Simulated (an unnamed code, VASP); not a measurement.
# HfTe2 in two plane-wave programs

One calculation is typed for both programs; each brings its own data sets. How far apart do they land? The cell is taken from a series of runs on this material, whose earlier steps may have relaxed, scaled, displaced or heated it; both programs get it as it stands.

Program: the unnamed code. Level of theory: plane waves, with VASP 6.6.1 beside it; PBEsol. Results are calculated unless marked as measured.

### 1. The starting structure

The cell holds 3 atoms: 1 Hf and 2 Te. Cell: a = 3.880 Å, b = 3.968 Å, c = 30.424 Å, α = 90.0°, β = 90.0°, γ = 119.3°. Vacuum lies along c.

### 2. The unnamed code: zone-centre phonons, PBEsol

The unnamed code runs on its PAW soft_1 files.

Second derivatives magnify differences that forces hide, and they need a tight electronic threshold.

Input file input.yaml:

```yaml
crystal:
  lattice:
    - [3.8802843735, 0.0, 0.0]
    - [-1.9401421868, 3.4612375866, 0.0]
    - [0.0, 0.0, 30.424]
  atoms:
    - { symbol: Hf, position: [0.0, 0.0, 0.328687878] }
    - { symbol: Te, position: [0.3305805642, 0.6611611284, 0.3863199728] }
    - { symbol: Te, position: [0.6694194358, 0.3388388716, 0.2710557832] }
  periodic: [true, true, false]
kpoints:
  mp_grid: { grid: [12, 12, 1] }
hamiltonian:
  xc: pbesol
  pseudopotentials: { kind: paw, paw: { folder: soft_1 }, xc_functional: pbe }
scf:
  occupations: { method: methfessel_paxton, width: 0.2 }
output:
  eigenvalues: true
phonons:
  method: dfpt
```

Started as:

```bash
$ dft run input.yaml --threads 4 --pin off --max-ram 16384MiB --backend cpu --events-out ev --progress --plain --runs-dir out
```

Numbers of over 12 decimals in the logs are rounded to 6 here.

Output:

```text
Warning: crystal.symmetry: narrowed to the stabiliser of the run's FFT grids — unitary ops 4 → 2. A phonons.method: dfpt run fills in the rows of the dynamical matrix that it does not solve by its symmetry operations, which is exact only for operations that map its FFT grids onto themselves: filled in by any other, the frequencies could depend on the order in which like atoms are typed, or, by more than the grids' own error, on where the crystal sits among the grids' points. Excluded: 2 operations. The run can therefore solve more perturbations, solve them on more k-points, or both, and cost more. [rest of the remark cut]
Engine: dft, aarch64-unknown-linux-gnu
Pseudopotentials: kind: paw
Pseudopotential: Hf, paw, valence charge 26, recommended cutoff 420 eV (normal), soft_1/Hf.paw
Pseudopotential: Te, paw, valence charge 16, recommended cutoff 420 eV (normal), soft_1/Te.paw
Functional definition: PBEsol
  exchange = pbesol_x
  correlation = pbesol_c
Crystal: 3 atoms, lattice volume = 408.612 Å³
Basis set: ecut = 420 eV, 8093 PW (Γ), exchange–correlation on 54×54×432 points (8 copies of the dense FFT grid, shifted against one another)
Bands: 35, of which v1, the nominal top of the filled ones, is band 29 counted from 1 (28 counted from 0)
Symmetry: 4 space group operations
k-points: 43 of 144 (irreducible under 2 space group operations, time reversal used)
Non-local potential: Hf, projectors of the file, l = 0: 3, l = 1: 2, l = 2: 2, l = 3: 3
Non-local potential: Te, projectors of the file, l = 0: 2, l = 1: 2, l = 2: 2, l = 3: 1
PAW form: soft (Blöchl's): semilocal exchange-correlation on the pseudo side does not see the compensation charge
PAW frozen core: Hf, regenerated for the run's functional, and the local potential with it (the file was generated under x = pbe(κ = 0.804, μ = 0.219515), c = pbe(β = 0.066725))
PAW frozen core: Te, regenerated for the run's functional, and the local potential with it (the file was generated under x = pbe(κ = 0.804, μ = 0.219515), c = pbe(β = 0.066725))
PAW one-centre angular grid: Hf, 590 points (default); XC on 64 Gauss nodes
PAW one-centre angular grid: Te, 590 points (default); XC on 64 Gauss nodes
Initial density: superposition of atomic densities (neutral atoms: chi_scale 0, normalization atom)
Initial wavefunctions: pseudopotential atomic-orbital guess
Functional: x = pbesol(κ = 0.804, μ = 0.123457), c = pbesol(β = 0.046)
iter 1 solved again at ethr=1.84e-3 eV; its pass at ethr=3.10e-3 eV (dr2=1.07e0 eV) is discarded
SCF iter   1: F=—  HF=-29404.597775 eV  |F-HF|=—  |Δ(HF+E_count)|=         —  Δρ=1.35e-2  dr2=1.07e0  ethr=1.84e-3  ⟨swp⟩=1.3  Hψ=11026  notcnv=0
preconditioner: auto → LDOS  [metal: Δε(μ)=0.073 eV  Ē_g=11.137 eV  σ=0.200 eV  W_gap=0.30  n_scr=60 (ndim 8)  ℏωp=10.1 eV  f_vac=0.751  D(μ)=0.61/eV (n_scr^D=4)  β→1.0]
SCF iter   2: F=—  HF=-29404.556984 eV  |F-HF|=—  |Δ(HF+E_count)|=   4.08e-2  S|Δr|=    0.00e0  Δρ=9.17e-3  dr2=7.05e-1  ethr=1.84e-3  ⟨swp⟩=4.5  Hψ=4274  notcnv=0  defer=19
SCF iter   3: F=—  HF=-29404.325272 eV  |F-HF|=—  |Δ(HF+E_count)|=   2.32e-1  S|Δr|=    0.00e0  Δρ=2.69e-3  dr2=5.23e-2  ethr=1.21e-3  ⟨swp⟩=3.5  Hψ=3697  notcnv=0  defer=29
SCF iter   4: F=—  HF=-29404.301663 eV  |F-HF|=—  |Δ(HF+E_count)|=   2.36e-2  S|Δr|=    0.00e0  Δρ=8.06e-4  dr2=2.92e-3  ethr=9.02e-5  ⟨swp⟩=3.1  Hψ=3463  notcnv=0  defer=30
SCF iter   5: F=—  HF=-29404.301439 eV  |F-HF|=—  |Δ(HF+E_count)|=   2.24e-4  S|Δr|=    0.00e0  Δρ=2.55e-4  dr2=6.66e-4  ethr=5.03e-6  ⟨swp⟩=3.0  Hψ=3227  notcnv=0  defer=30
SCF iter   6: F=—  HF=-29404.301286 eV  |F-HF|=—  |Δ(HF+E_count)|=   1.53e-4  S|Δr|=    0.00e0  Δρ=7.49e-5  dr2=1.19e-5  ethr=1.15e-6  ⟨swp⟩=2.7  Hψ=2609  notcnv=0  defer=30
SCF iter   7: F=—  HF=-29404.301306 eV  |F-HF|=—  |Δ(HF+E_count)|=   2.05e-5  S|Δr|=    0.00e0  Δρ=2.79e-5  dr2=1.32e-6  ethr=2.05e-8  ⟨swp⟩=3.2  Hψ=3308  notcnv=0  defer=30
SCF iter   8: F=—  HF=-29404.301394 eV  |F-HF|=—  |Δ(HF+E_count)|=   8.81e-5  S|Δr|=    0.00e0  Δρ=3.47e-6  dr2=4.32e-8  ethr=2.27e-9  ⟨swp⟩=3.1  Hψ=2607  notcnv=0  defer=30
SCF iter   9: F=—  HF=-29404.301394 eV  |F-HF|=—  |Δ(HF+E_count)|=   2.03e-7  S|Δr|=    0.00e0  Δρ=9.76e-7  dr2=2.13e-9  ethr=7.45e-11  ⟨swp⟩=3.2  Hψ=3072  notcnv=0  defer=30
SCF iter  10: F=—  HF=-29404.301394 eV  |F-HF|=—  |Δ(HF+E_count)|=   1.84e-8  S|Δr|=    0.00e0  Δρ=1.70e-7  dr2=1.12e-10  ethr=3.66e-12  ⟨swp⟩=3.3  Hψ=3438  notcnv=0  defer=30
SCF iter  11: F=-29404.301394 eV  HF=-29404.301394 eV  |F-HF|=7.64e-10  |Δ(HF+E_count)|=  9.46e-10  S|Δr|=    0.00e0  Δρ=5.62e-8  dr2=9.64e-12  ethr=1.00e-12  ⟨swp⟩=22.2  Hψ=12704  notcnv=0
SCF 1 converged in 11 iterations: F = -29404.301394 eV  dr2 = 9.64e-12
  greatest PAW one-centre occupation: 0.998 electrons in one spin orbital (limit 2), on the Hf atom at site 0 (counted from 0), in its partial waves of l = 3
DFPT response loops at Γ: preconditioner auto → none (partly filled bands, converged f_vac=0.758); β = 0.50; Broyden in place of MSR1
SCF converged after 11 iterations
Stability not checked: this state was not tested for a lower state beside it, because cold or Methfessel-Paxton smearing, or corrected tetrahedra, fill the levels in a way that the test cannot read (fill_not_monotonic; see scf.lower_state_search)
Free energy (F): -29404.301394 eV
Harris-Foulkes:  -29404.301394 eV  (|F-HF|=7.64e-10)
Internal energy: -29404.298535 eV  (E = F + TS)
E sigma→0 (E₀):  -29404.300680 eV
Entropy (-TS):   -0.002859 eV (-0.953 meV/atom)
Fermi energy:    -4.801442 eV
--- Per-component energies (eV) ---
  E_band       = -1571.931388
  E_kinetic    = 751.187304
  E_local      = -146610.883776  (includes V_loc(G=0)·N_el)
  E_nonlocal   = 204.848651
  E_hartree    = 72698.602786
  E_xc         = -505.910337
  E_vxc        = -456.243103  (∫ρ·V_xc dr)
  E_paw        = -16765.761718  (= ΣΔE_a)
  E_vpaw       = -858.046453  (= ΣTr[D̂ρ^β])
  E_aug_tail   = 0.000269  (compensation charges beyond the density's cutoff)
  E_ewald      = 60821.617607
  E_core_change = 2.000679  (= ΣΔE_core)
  E_smearing   = -0.002859  (= −TS)
  E_closure    = 0.000000  (closes the sum)
  Σ components = -29404.301394   (vs F -29404.301394, Δ=0.00e0)
--- Band table (eV; the first three rows and the last of 43) ---
  k-point 0: bands = [... 25 lower, -6.7759, -6.2137, -4.5038, -4.2868, -3.9958, -3.7988, -3.7835, -0.8949 (-0.8954°), ... 2 higher]
  k-point 1: bands = [... 25 lower, -6.7507, -6.0041, -5.3339, -4.6754, -3.9829, -3.3917, -3.3902, -1.1184 (-1.1184°), ... 2 higher]
  k-point 2: bands = [... 25 lower, -6.6966, -6.5134, -5.8115, -5.1525, -4.1896, -2.9744, -2.9266, -1.5630 (-1.5630°), ... 2 higher]
  k-point 42: bands = [... 25 lower, -7.6680, -7.2919, -7.2679, -6.5723, -3.4198, -3.1231, -2.1424, -1.6004, ... 2 higher]
  ° read free of the cell's end (the report's vacuum.weakly_bound_levels)
--- Phonons (Γ-DFPT): 9 representative perturbations + reference, on 43 of 144 k-points (Σ response iterations 44) ---
  ASR residual: 1.185e-4 → 0.000e0 eV/Å²; symmetrization residual: 3.758e-5 eV/Å²
  The last average, over the group as it would stand without the narrowing to the FFT grids, took up to 2.475e-5 eV/Å² of the zone centre's force constants
  ASR residual per site (eV/Å²): 1.18e-4 6.12e-5 5.43e-5
  Γ frequencies (cm⁻¹): 0.00 0.00 0.00 94.73 98.97 101.27 101.50 139.09 178.23
  non-analytic LO–TO correction: not included (Born effective charges unavailable; polar crystals: no LO–TO splitting at Γ)
```

It took 3.7 min on 4 threads of Arm Neoverse V1, shared host; peak memory 2.2 GiB.

(Continued in part 2 of 2.)

[Lines on the potential files, build, host, timing and source positions are cut from VASP's logs without a mark.]

[Logs are printed without paths, hosts, clocks, repeated set-up lines and the standing remarks that a program may print on its own settings, such as how far it seeks lower states.]

[Hosts, paths, dates, database ids (printed as entryN), source tags and the programs' standing remarks are cut or masked in the printed files.]

[VASP runs that did not converge can be left out without a line of their own.]
